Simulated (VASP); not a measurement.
Input:

```
CELL_PARAMETERS angstrom
      3.20600     0.00000     0.00000
      0.00000     3.20600     0.00000
      0.00000     0.00000     3.20600
ATOMIC_POSITIONS crystal
  Y  0.00000 0.00000 0.00000
```

These are PBEsol GGA, VASP's PBE PAW potentials (set 64) (plane waves; VASP 6.6.1) values and carry that method's errors. Settings: 400 eV cut-off, 13×13×13 Γ-centred mesh, tetrahedra with Blöchl corrections, potentials Y_sv.

Q: Tabulate the total density of states (states/eV per cell) against energy (eV; zero at the valence-band maximum or, without a gap, the Fermi level).

A: 
```
E (eV) | DOS (states/eV)
    -9.89 |  0.00
    -9.55 |  0.00
    -9.20 |  0.00
    -8.85 |  0.00
    -8.51 |  0.00
    -8.16 |  0.00
    -7.81 |  0.00
    -7.46 |  0.00
    -7.12 |  0.00
    -6.77 |  0.00
    -6.54 |  0.00
    -6.19 |  0.00
    -5.84 |  0.00
    -5.50 |  0.00
    -5.15 |  0.00
    -4.80 |  0.00
    -4.46 |  0.03
    -4.11 | # 0.09
    -3.76 | # 0.14
    -3.42 | ## 0.18
    -3.07 | ## 0.23
    -2.72 | ### 0.28
    -2.37 | #### 0.36
    -2.03 | ##### 0.48
    -1.68 | ############# 1.31
    -1.33 | ################# 1.61
    -0.99 | ########### 1.03
    -0.64 | ## 0.16
    -0.29 | ################# 1.65
     0.06 | ############################## 2.91
     0.29 | ######################## 2.28
     0.63 | ##################### 2.03
     0.98 | ############# 1.29
     1.33 | ######### 0.83
     1.67 | ####### 0.65
     2.02 | ################ 1.51
     2.37 | ################# 1.61
     2.71 | ############## 1.39
     3.06 | ############ 1.12
     3.41 | ###################### 2.18
```
Within 2 eV below the Fermi level the largest weight inside VASP's projection spheres is Y d, then Y p.

The structure was generated: Y was put into the simple-cubic type (Pm-3m), which need not be its known phase. It was relaxed first, which changed the volume by -11 %.
